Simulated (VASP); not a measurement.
# SbAs (WC type) (P-6m2) in VASP: a series of runs

SbAs (WC type) is run at these levels: PBE; tasks: single point.

Program: VASP 6.6.1. These are calculated values, not measurements. Logs are shortened: lines on timing, memory, paths and dates and some standing lists are left out, and cuts for length are marked.

**1. The cell of the first run**

The structure is hexagonal, space group P-6m2 (No. 187). The conventional cell has a = 3.910 Å, b = 3.910 Å, c = 3.799 Å, α = 90.00°, β = 90.00°, γ = 120.00°. Within 4.0 Å of Sb (site symmetry -6m2) lie 6 As at 2.95 Å and 8 Sb at 3.80 to 3.91 Å. As (site symmetry -6m2) has 6 Sb at 2.95 Å and 8 As at 3.80 to 3.91 Å within 4.0 Å.

**2. Single point, PBE**

File INCAR:

```
PREC = Accurate
ENCUT = 500
EDIFF = 1E-6
ISMEAR = -1
SIGMA = 0.03
LREAL = False
LASPH = True
NELM = 120
ALGO = Normal
ISIF = 2
LWAVE = False
LCHARG = False
GGA = PE
NBANDS = 12
GGA_COMPAT = False
```

File KPOINTS:

```
Automatic mesh
0
Gamma
  13 13 12
```

File POSCAR:

```
SbAs
1.0
    3.9099499837      0.0000000000      0.0000000000
   -1.9549749919      3.3861160134      0.0000000000
    0.0000000000      0.0000000000      3.7993232467
Sb As
1 1
Direct
    0.0000000000      0.0000000000      0.0000000000
    0.3333333333      0.6666666667      0.5000000000
```

Potentials or basis: VASP PAW PBE potentials, release 64 (Sb, As).

Run with:

```console
$ cat potpaw_PBE.64/Sb/POTCAR potpaw_PBE.64/As/POTCAR > POTCAR
$ mpirun -np 1 vasp_std > vasp.out
```

OUTCAR:

```text
PREC = Accurate
   ENCUT = 500
   EDIFF = 1E-6
   ISMEAR = -1
   LREAL = False
   LASPH = True
   NELM = 120
   ISIF = 2
   GGA = PE

 ion  position               nearest neighbor table
   1  0.000  0.000  0.000-   2 2.95   2 2.95   2 2.95   2 2.95   2 2.95   2 2.95
   2  0.333  0.667  0.500-   1 2.95   1 2.95   1 2.95   1 2.95   1 2.95   1 2.95

  LATTYP: Found a hexagonal cell.
 ALAT       =     3.9099499837
 C/A-ratio  =     0.9717063550

  Lattice vectors:

 A1 = (   3.9099499837,   0.0000000000,   0.0000000000)
 A2 = (  -1.9549749919,   3.3861160134,   0.0000000000)
 A3 = (   0.0000000000,   0.0000000000,   3.7993232467)

Analysis of symmetry for initial positions (statically):
=====================================================================
 Subroutine PRICEL returns:
 Original cell was already a primitive cell.

 Routine SETGRP: Setting up the symmetry group for a
 hexagonal supercell.

 Subroutine GETGRP returns: Found 12 space group operations
 (whereof 12 operations were pure point group operations)
 out of a pool of 24 trial point group operations.

The static configuration has the point symmetry D_3h.

Analysis of symmetry for dynamics (positions and initial velocities):
=====================================================================
 Subroutine PRICEL returns:
 Original cell was already a primitive cell.

 Routine SETGRP: Setting up the symmetry group for a
 hexagonal supercell.

 Subroutine GETGRP returns: Found 12 space group operations
 (whereof 12 operations were pure point group operations)
 out of a pool of 24 trial point group operations.

The dynamic configuration has the point symmetry D_3h.

 Subroutine INISYM returns: Found 12 space group operations
 (whereof 12 operations are pure point group operations),
 and found     1 'primitive' translations

----------------------------------------------------------------------------------------

                                     Primitive cell

  volume of cell :      50.3013

  direct lattice vectors                    reciprocal lattice vectors
     3.909949984  0.000000000  0.000000000     0.255757747  0.147661804  0.000000000
    -1.954974992  3.386116013  0.000000000     0.000000000  0.295323609  0.000000000
     0.000000000  0.000000000  3.799323247     0.000000000  0.000000000  0.263204770

  length of vectors
     3.909949984  3.909949984  3.799323247     0.295323609  0.295323609  0.263204770

  position of ions in fractional coordinates (direct lattice)
     0.000000000  0.000000000  0.000000000
     0.333333333  0.666666667  0.500000000

  ion indices of the primitive-cell ions
   primitive index   ion index
                 1           1
                 2           2

----------------------------------------------------------------------------------------

 KPOINTS: Automatic mesh

Automatic generation of k-mesh.
 Grid dimensions read from file:
 generate k-points for:   13   13   12

 Generating k-lattice:

  Cartesian coordinates                     Fractional coordinates (reciprocal lattice)
     0.019673673  0.011358600  0.000000000     0.076923077  0.000000000  0.000000000
     0.000000000  0.022717201  0.000000000     0.000000000  0.076923077  0.000000000
     0.000000000  0.000000000  0.021933731     0.000000000  0.000000000  0.083333333

  Length of vectors
     0.022717201  0.022717201  0.021933731

  Shift w.r.t. Gamma in fractional coordinates (k-lattice)
     0.000000000  0.000000000  0.000000000

 Subroutine IBZKPT returns following result:
 ===========================================

 Found    147 irreducible k-points:

 Following reciprocal coordinates:
            Coordinates               Weight
  0.000000  0.000000  0.000000      1.000000
  0.076923 -0.000000  0.000000      6.000000
  0.153846  0.000000  0.000000      6.000000
  0.230769 -0.000000  0.000000      6.000000
  0.307692  0.000000  0.000000      6.000000
  0.384615 -0.000000  0.000000      6.000000
[... 16 lines left out ...]
  0.076923 -0.000000  0.083333     12.000000
  0.153846  0.000000  0.083333     12.000000
 [... further k-points ...]
   k-points           NKPTS =    147   k-points in BZ     NKDIM =    147   number of bands    NBANDS=     12
   number of dos      NEDOS =    301   number of ions     NIONS =      2
   total plane-waves  NPLWV =  25200
   dimension x,y,z NGX =    30 NGY =   30 NGZ =   28
   dimension x,y,z NGXF=    60 NGYF=   60 NGZF=   56
   ions per type =               1   1
   NGX,Y,Z   is equivalent  to a cutoff of  12.76, 12.76, 12.25 a.u.
   NGXF,Y,Z  is equivalent  to a cutoff of  25.51, 25.51, 24.50 a.u.
 SYSTEM =  unknown system
   PREC   = accura    normal or accurate (medium, high low for compatibility)
   ISTART =      0    job   : 0-new  1-cont  2-samecut
   ICHARG =      2    charge: 1-file 2-atom 10-const
   ISPIN  =      1    spin polarized calculation?
   LNONCOLLINEAR =      F non collinear calculations
   LSORBIT =      F    spin-orbit coupling
   LASPH  =      T    aspherical Exc in radial PAW
   ENCUT  =  500.0 eV  36.75 Ry    6.06 a.u.   7.13  7.13  6.93*2*pi/ulx,y,z
   NELM   =    120;   NELMIN=  2; NELMDL= -5     # of ELM steps
   EDIFF  = 0.1E-05   stopping-criterion for ELM
   LREAL  =      F    real-space projection
   EDIFFG = 0.1E-04   stopping-criterion for IOM
   NSW    =      0    number of steps for IOM
   IBRION =     -1    ionic relax: 0-MD 1-quasi-New 2-CG
   NFREE  =      0    steps in history (QN), initial steepest desc. (CG)
   ISIF   =      2    stress and relaxation
   ISYM   =      2    0-nonsym 1-usesym 2-fastsym
   POTIM  = 0.5000    time-step for ionic-motion
   TEBEG  =    0.0;   TEEND  =   0.0 temperature during run
   PSTRESS=    0.0 pullay stress
   NELECT =      10.0000    total number of electrons
   NUPDOWN=      -1.0000    fix difference up-down
   EMIN   =  10.00;   EMAX   =-10.00  energy-range for DOS
   EFERMI =   0.00;   METHOD = LEGACY
   ISMEAR =    -1;   SIGMA  =   0.03  broadening in eV -4-tet -1-fermi 0-gaus
   EFERMI_NEDOS =   21; number of points for ismear=-14 and -15
   IALGO  =     38    algorithm
   IMIX   =      4    mixing-type and parameters
     AMIX     =   0.40;   BMIX     =  1.00
     AMIX_MAG =   1.60;   BMIX_MAG =  1.00
  volume/ion in A,a.u.               =      25.15       169.72
  Fermi-wavevector in a.u.,A,eV,Ry     =   0.955466  1.805568 12.420957  0.912915
  Thomas-Fermi vector in A             =   2.084306
   LORBIT       =      0    0 simple, 1 ext, 2 COOP (PROOUT), +10 PAW based schemes
   GGA     = PE    functional components
   LHFCALC =     F    Hartree Fock is set to
   AEXX    =    0.0000 exact exchange contribution
   IVDW    =     0    specifies the selected vdW correction
   LEPSILON=     F    determine dielectric tensor
   LRPA    =     F    only Hartree local field effects (RPA)
 non-spin polarized calculation
  energy-cutoff  :      500.00
  volume of cell :       50.30
 maximum number of plane-waves:      1310
 NGX is ok and might be reduce to    30
   NGX = 15   NGY = 15   NGZ = 13

 number of electron      10.0000001 magnetization

 Free energy of the ion-electron system (eV)
  ---------------------------------------------------
  ext. energy  EPLUGINS =         0.00000000
  ---------------------------------------------------
  free energy    TOTEN  =        -8.44775744 eV

  energy without entropy =       -8.44509143  energy(sigma->0) =       -8.44642443

 E-fermi :   6.5435     XC(G=0):  -9.9143

 val. band max:        6.5024854179   @ k =   0.0769  -0.0000   0.2500
 cond. band min:       6.5439448775   @ k =   0.1538   0.0000   0.5000
 fundamental gap:      0.0414594596
 Fermi energy:         6.5435122490

 k-point     1 :       0.0000    0.0000    0.0000
  band No.  band energies     occupation
      1      -6.9771      2.00000
      2       0.9309      2.00000
      3       3.6499      2.00000
      4       5.2254      2.00000
      5       5.2254      2.00000
      6       8.7864      0.00000
      7       8.7864      0.00000
      8      10.0946      0.00000
      9      12.7080      0.00000
     10      13.0324      0.00000
     11      16.5724      0.00000
     12      16.5724      0.00000

 k-point     2 :       0.0769   -0.0000    0.0000
  band No.  band energies     occupation
      1      -6.9106      2.00000
      2       0.7561      2.00000
      3       3.7201      2.00000
      4       5.0625      2.00000
      5       5.1095      2.00000
      6       8.6220      0.00000
      7       9.0277      0.00000
      8      10.3656      0.00000
      9      12.3932      0.00000
     10      13.4298      0.00000
     11      16.1958      0.00000
     12      16.4561      0.00000

 k-point     3 :       0.1538    0.0000    0.0000
  band No.  band energies     occupation
      1      -6.7133      2.00000
      2       0.2548      2.00000
      3       3.9283      2.00000
      4       4.6888      2.00000
      5       4.8769      2.00000
      6       8.2852      0.00000
      7       9.6155      0.00000
      8      11.0939      0.00000
      9      11.6251      0.00000
     10      13.9434      0.00000
     11      15.9831      0.00000
     12      16.2518      0.00000
[... 286 lines left out ...]
 k-point    23 :       0.0769   -0.0000    0.0833
  band No.  band energies     occupation
      1      -6.8419      2.00000
      2       0.3807      2.00000
      3       3.8347      2.00000
      4       5.1280      2.00000
      5       5.3463      2.00000
      6       8.6234      0.00000
      7       9.0222      0.00000
      8      10.6147      0.00000
      9      12.0721      0.00000
     10      13.4669      0.00000
     11      15.5903      0.00000
     12      15.7663      0.00000

 k-point    24 :       0.1538    0.0000    0.0833
  band No.  band energies     occupation
      1      -6.6450      2.00000
      2       0.0381      2.00000
      3       3.5744      2.00000
      4       4.7573      2.00000
      5       5.4365      2.00000
      6       8.2904      0.00000
      7       9.5730      0.00000
      8      11.0767      0.00000
      9      11.4771      0.00000
     10      14.0426      0.00000
     11      15.4083      0.00000
     12      16.0317      0.00000

 [... further k-points ...]

------------------------ aborting loop because EDIFF is reached ----------------------------------------

  FORCE on cell =-STRESS in cart. coord.  units (eV):
  Direction    XX          YY          ZZ          XY          YZ          ZX
  --------------------------------------------------------------------------------------
  -------------------------------------------------------------------------------------
  Total        0.0022145      0.0022145     -0.0016915     -0.0000000     -0.0000000      0.0000000
  in kB        0.0705358      0.0705358     -0.0538764     -0.0000000     -0.0000000      0.0000000
  external PRESSURE =       0.0290651 kB  Pullay stress =       0.0000000 kB

 VOLUME and BASIS-vectors are now :
 -----------------------------------------------------------------------------
  energy-cutoff  :      500.00
  volume of cell :       50.30
      direct lattice vectors                 reciprocal lattice vectors
     3.909949984  0.000000000  0.000000000     0.255757747  0.147661804  0.000000000
    -1.954974992  3.386116013  0.000000000     0.000000000  0.295323609  0.000000000
     0.000000000  0.000000000  3.799323247     0.000000000  0.000000000  0.263204770

 POSITION                                       TOTAL-FORCE (eV/Angst)
 -----------------------------------------------------------------------------------
      0.00000      0.00000      0.00000         0.000000      0.000000      0.000000
     -0.00000      2.25741      1.89966        -0.000000     -0.000000      0.000000
 -----------------------------------------------------------------------------------
    total drift:                                0.000000     -0.000000     -0.000000

  FREE ENERGIE OF THE ION-ELECTRON SYSTEM (eV)
  ---------------------------------------------------
  free  energy   TOTEN  =        -8.4477574364 eV

  energy  without entropy=       -8.4450914258  energy(sigma->0) =       -8.44642443
```

Run time: 39 s. Hardware: 1 thread of Intel Xeon 8481C, shared host; peak memory 0.23 GiB.

What came out:

* Free energy: -8.4478 eV
* Pressure: 0.0 GPa
* Band gap on the k mesh: zero (bands 5 and 6 overlap by 3.10 eV)

Levels at points of the mesh, in eV from the Fermi level:
```csv
k point,band 1,band 2,band 3,band 4,band 5,band 6,band 7,band 8,band 9,band 10
"(0.00, 0.00, 0.00)",-13.52,-5.61,-2.89,-1.32,-1.32,2.24,2.24,3.55,6.16,6.49
"(0.00, 0.00, 0.50)",-11.47,-10.53,0.25,0.25,0.73,1.38,1.50,1.50,7.15,7.15
```

Caveat: spin-orbit coupling is left out, which moves the levels of the heavy elements.

**3. Single point, PBE (24.40 Å³/atom)**

This run uses another cell than the first one, of 24.40 Å³/atom.

INCAR is that of step 2.

KPOINTS is that of step 2.

File POSCAR:

```
SbAs
1.0
    3.8704528390      0.0000000000      0.0000000000
   -1.9352264196      3.3519104827      0.0000000000
    0.0000000000      0.0000000000      3.7609436202
Sb As
1 1
Direct
    0.0000000000      0.0000000000      0.0000000000
    0.3333333333      0.6666666667      0.5000000000
```

Potentials or basis: VASP PAW PBE potentials, release 64 (Sb, As).

Run with:

```console
$ cat potpaw_PBE.64/Sb/POTCAR potpaw_PBE.64/As/POTCAR > POTCAR
$ mpirun -np 1 vasp_std > vasp.out
```

Run time: 50 s. Hardware: 1 thread of Intel Xeon (Emerald Rapids), shared host; peak memory 0.22 GiB.

It converged, with:

| Item | Value |
| --- | --- |
| Free energy | -8.4380 eV |
| Pressure | 2.1 GPa |
| Band gap on the k mesh | zero (bands 5 and 6 overlap by 3.34 eV) |

Stress tensor (GPa, compression positive):
```
1.86 0.00 0.00
0.00 1.86 0.00
0.00 0.00 2.64
```

Levels at points of the mesh, in eV from the Fermi level:
```tsv
k point	band 1	band 2	band 3	band 4	band 5	band 6	band 7	band 8	band 9	band 10
(0.00, 0.00, 0.00)	-13.78	-5.48	-3.01	-1.38	-1.38	2.26	2.26	3.46	6.39	6.49
(0.00, 0.00, 0.50)	-11.65	-10.72	0.23	0.23	0.83	1.50	1.54	1.54	7.15	7.15
```

Caveat: spin-orbit coupling is left out, which moves the levels of the heavy elements.

The gap in the log of VASP goes by the Fermi energy; the results here count the filled bands.